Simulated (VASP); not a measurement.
All values below come from PBE GGA with D3 dispersion (Becke-Johnson damping), VASP's PBE PAW potentials (set 64) (plane waves; VASP).

The input files of a VASP run:

**INCAR**
```
SYSTEM = C on Ti
PREC = Normal; ENCUT = 450; LREAL = Auto
LASPH = .TRUE.; SYMPREC = 1E-4
EDIFF = 1E-6; NELM = 100; NELMIN = 4
ALGO = Normal; LMAXMIX = 4
ISMEAR = 1; SIGMA = 0.1
GGA = PE; IVDW = 12
LWAVE = .FALSE.; LCHARG = .FALSE.; LORBIT = 11
LVHAR = .TRUE.
DIPOL = 0.5 0.5 0.5
LDIPOL = .TRUE.; IDIPOL = 3
```

### POSCAR
```
C on Ti
1.0
  4.9200000000   0.0000000000   0.0000000000
 -2.4600000000   4.2608450000   0.0000000000
  0.0000000000   0.0000000000  24.9200000000
Ti C
12 8
Cartesian
  1.6417641246   0.0030583941   7.9779380045
  1.6406684480   0.0011606265  12.4871946104
  0.8184307691   1.4202802464  10.1524259798
  0.7824788354   1.4202802464  14.7748318855
  1.6417665846   2.8375063596   7.9779380045
  1.6406709080   2.8394041271  12.4871946104
  0.8207858454   4.2594867163  10.1524259798
  0.8387618123   4.2283514283  14.7748318855
  4.0964692907   1.4202802464   7.9779380045
  4.0986606440   1.4202802464  12.4871946104
 -1.6392166146   2.8419230373  10.1524259798
 -1.6212406477   2.8730583253  14.7748318855
  1.2316798838   2.1200939714  16.9526690689
 -0.0000024600   2.8405647536  16.7934445106
  2.4681048262   0.0066190864  16.9526690689
  1.2316774238   0.7204707822  16.9526690689
  3.6802152900   2.1341319422  16.9526690689
  2.4681023662   2.8339456673  16.9526690689
  0.0000000000   0.0000000000  16.7934445106
  3.6802128300   0.7064328114  16.9526690689
```

**KPOINTS**
```
Automatic mesh
0
Gamma
6 6 1
0 0 0
```

POTCAR, in this order: Ti C (PBE.64 set). Program: vasp_std. Read from the step before: WAVECAR.

What VASP printed:

OUTCAR:
```
 ion  position               nearest neighbor table
   1  0.334  0.001  0.320-   3 2.72   7 2.72  11 2.72   9 2.83   5 2.83   9 2.84   5 2.84   5 2.84
                             9 2.84
   2  0.334  0.000  0.501-  12 2.79   4 2.83   8 2.83  10 2.84   6 2.84  10 2.84   6 2.84   6 2.84
                            10 2.84  11 2.85   3 2.85   7 2.85
   3  0.333  0.333  0.407-   1 2.72   5 2.72   9 2.72   7 2.84  11 2.84  11 2.84   7 2.84   7 2.84
                            11 2.84  10 2.85   2 2.85   6 2.85
   4  0.326  0.333  0.593-  16 2.33  13 2.33  19 2.59  14 2.59  10 2.79   8 2.81  12 2.81  12 2.81
                             8 2.81   2 2.83   6 2.83   8 2.91  12 2.91
   5  0.667  0.666  0.320-  11 2.72   3 2.72   7 2.72   9 2.83   1 2.83   1 2.84   9 2.84   9 2.84
                             1 2.84
   6  0.667  0.666  0.501-   8 2.79  12 2.83   4 2.83  10 2.84   2 2.84   2 2.84  10 2.84  10 2.84
                             2 2.84   7 2.85  11 2.85   3 2.85
   7  0.667  1.000  0.407-   9 2.72   1 2.72   5 2.72  11 2.84   3 2.84  11 2.84   3 2.84   3 2.84
                            11 2.84   6 2.85  10 2.85   2 2.85
   8  0.667  0.992  0.593-  20 2.33  15 2.33  19 2.59  14 2.59   6 2.79  12 2.81   4 2.81  12 2.81
                             4 2.81  10 2.83   2 2.83   4 2.91  12 2.91
   9  0.999  0.333  0.320-   7 2.72  11 2.72   3 2.72   1 2.83   5 2.83   1 2.84   5 2.84   5 2.84
                             1 2.84
  10  1.000  0.333  0.501-   4 2.79   8 2.83  12 2.83   2 2.84   6 2.84   2 2.84   6 2.84   6 2.84
                             2 2.84   3 2.85   7 2.85  11 2.85
  11  0.000  0.667  0.407-   5 2.72   9 2.72   1 2.72   7 2.84   3 2.84   7 2.84   3 2.84   3 2.84
                             7 2.84   2 2.85   6 2.85  10 2.85
  12  0.008  0.674  0.593-  18 2.33  17 2.33  14 2.59  19 2.59   2 2.79   8 2.81   4 2.81   8 2.81
                             4 2.81   6 2.83  10 2.83   4 2.91   8 2.91
  13  0.499  0.498  0.680-  16 1.40  18 1.43  14 1.44   4 2.33
  14  0.333  0.667  0.674-  17 1.44  15 1.44  13 1.44  12 2.59   8 2.59   4 2.59
  15  0.502  0.002  0.680-  20 1.40  16 1.43  14 1.44   8 2.33
  16  0.335  0.169  0.680-  13 1.40  15 1.43  19 1.44   4 2.33
  17  0.998  0.501  0.680-  18 1.40  20 1.43  14 1.44  12 2.33
  18  0.834  0.665  0.680-  17 1.40  13 1.43  19 1.44  12 2.33
  19  0.000  0.000  0.674-  18 1.44  16 1.44  20 1.44   8 2.59  12 2.59   4 2.59
  20  0.831  0.166  0.680-  15 1.40  17 1.43  19 1.44   8 2.33
  LATTYP: Found a hexagonal cell.
 ALAT       =     4.9200000000
 C/A-ratio  =     5.0650406504
 Subroutine PRICEL returns:
 Original cell was already a primitive cell.
 Subroutine GETGRP returns: Found  6 space group operations
The static configuration has the point symmetry C_3 .
...
```

**OSZICAR**
```
       N       E                     dE             d eps       ncg     rms          rms(c)
DAV:   1    -0.162831904153E+03   -0.16283E+03   -0.40337E-03  1060   0.264E-01    0.258E-01
DAV:   2    -0.163145950929E+03   -0.31405E+00   -0.58385E-01  1132   0.346E+00    0.359E+00
DAV:   3    -0.162833592082E+03    0.31236E+00   -0.50772E-01  1212   0.337E+00    0.506E-01
DAV:   4    -0.162830407901E+03    0.31842E-02   -0.38761E-02  1084   0.640E-01    0.102E-01
DAV:   5    -0.162830527561E+03   -0.11966E-03   -0.38330E-03  1100   0.267E-01    0.866E-02
DAV:   6    -0.162830358629E+03    0.16893E-03   -0.79808E-04  1060   0.141E-01    0.154E-02
DAV:   7    -0.162830356294E+03    0.23351E-05   -0.73683E-05   988   0.421E-02    0.111E-02
DAV:   8    -0.162830355196E+03    0.10978E-05   -0.14669E-05  1017   0.152E-02    0.433E-03
DAV:   9    -0.162830354851E+03    0.34442E-06   -0.74814E-07   564   0.462E-03
   1 F= -.17036806E+03 E0= -.17037072E+03  d E =0.797768E-02
```

File OUTCAR:
```
------------------------ aborting loop because EDIFF is reached ----------------------------------------
 Edisp (eV)   -7.53771
  FORCE on cell =-STRESS in cart. coord.  units (eV):
  Direction    XX          YY          ZZ          XY          YZ          ZX
  --------------------------------------------------------------------------------------
  Total      10.03054    10.03054     0.40260     0.00000     0.00000     0.00000
  in kB      30.76281    30.76281     1.23474     0.00000     0.00000     0.00000
  external pressure =       20.92 kB  Pullay stress =        0.00 kB
  volume of cell :      522.41
      direct lattice vectors                 reciprocal lattice vectors
     4.920000000  0.000000000  0.000000000     0.203252033  0.117347615  0.000000000
    -2.460000000  4.260845000  0.000000000     0.000000000  0.234695231  0.000000000
     0.000000000  0.000000000 24.920000000     0.000000000  0.000000000  0.040128411
 POSITION                                       TOTAL-FORCE (eV/Angst)
 -----------------------------------------------------------------------------------
      1.64176      0.00306      7.97794         0.000463      0.000802     -0.015704
      1.64067      0.00116     12.48719         0.003071      0.005319      0.008876
      0.81843      1.42028     10.15243         0.005082      0.000000     -0.018389
      0.78248      1.42028     14.77483        -0.003906      0.000000     -0.000302
      1.64177      2.83751      7.97794         0.000463     -0.000802     -0.015704
      1.64067      2.83940     12.48719         0.003071     -0.005319      0.008876
      0.82079      4.25949     10.15243        -0.002541      0.004401     -0.018389
      0.83876      4.22835     14.77483         0.001953     -0.003382     -0.000302
      4.09647      1.42028      7.97794        -0.000926      0.000000     -0.015704
      4.09866      1.42028     12.48719        -0.006142      0.000000      0.008876
     -1.63922      2.84192     10.15243        -0.002541     -0.004401     -0.018389
     -1.62124      2.87306     14.77483         0.001953      0.003382     -0.000302
      1.23168      2.12009     16.95267        -0.002761     -0.017291      0.014040
     -0.00000      2.84056     16.79344        -0.000000      0.000000     -0.003840
      2.46810      0.00662     16.95267         0.016355      0.006254      0.014040
      1.23168      0.72047     16.95267        -0.002761      0.017291      0.014040
      3.68022      2.13413     16.95267        -0.013593      0.011037      0.014040
      2.46810      2.83395     16.95267         0.016355     -0.006254      0.014040
      0.00000      0.00000     16.79344        -0.000000      0.000000     -0.003840
      3.68021      0.70643     16.95267        -0.013593     -0.011037      0.014040
 -----------------------------------------------------------------------------------
    total drift:                                0.001902     -0.001099      0.002829
  FREE ENERGIE OF THE ION-ELECTRON SYSTEM (eV)
  ---------------------------------------------------
  free  energy   TOTEN  =      -170.3680626982 eV

  energy  without entropy=     -170.3760403813  energy(sigma->0) =     -170.37072193

 total charge

# of ion       s       p       d       tot
------------------------------------------
    1        0.589   0.477   2.450   3.516
    2        0.582   0.642   2.458   3.681
    3        0.594   0.646   2.513   3.752
    4        0.517   0.619   2.576   3.712
    5        0.589   0.477   2.450   3.516
    6        0.582   0.642   2.458   3.681
    7        0.594   0.646   2.513   3.752
    8        0.517   0.619   2.576   3.712
    9        0.589   0.477   2.450   3.516
   10        0.582   0.642   2.458   3.681
   11        0.594   0.646   2.513   3.752
   12        0.517   0.619   2.576   3.712
   13        0.862   1.822   0.000   2.685
   14        0.850   1.797   0.000   2.646
   15        0.862   1.822   0.000   2.685
   16        0.862   1.822   0.000   2.685
   17        0.862   1.822   0.000   2.685
   18        0.862   1.822   0.000   2.685
   19        0.850   1.797   0.000   2.646
   20        0.862   1.822   0.000   2.685
--------------------------------------------------
tot         13.718  21.679  29.991  65.387
```
(Selected blocks of OUTCAR.)

At this cut-off the stress carries a Pulay error, which pulls relaxed volumes low.

The cell is one graphene layer on a four-layer titanium slab. The titanium is compressed in-plane to fit the graphene lattice, so the large in-plane stress comes mainly from this strain.
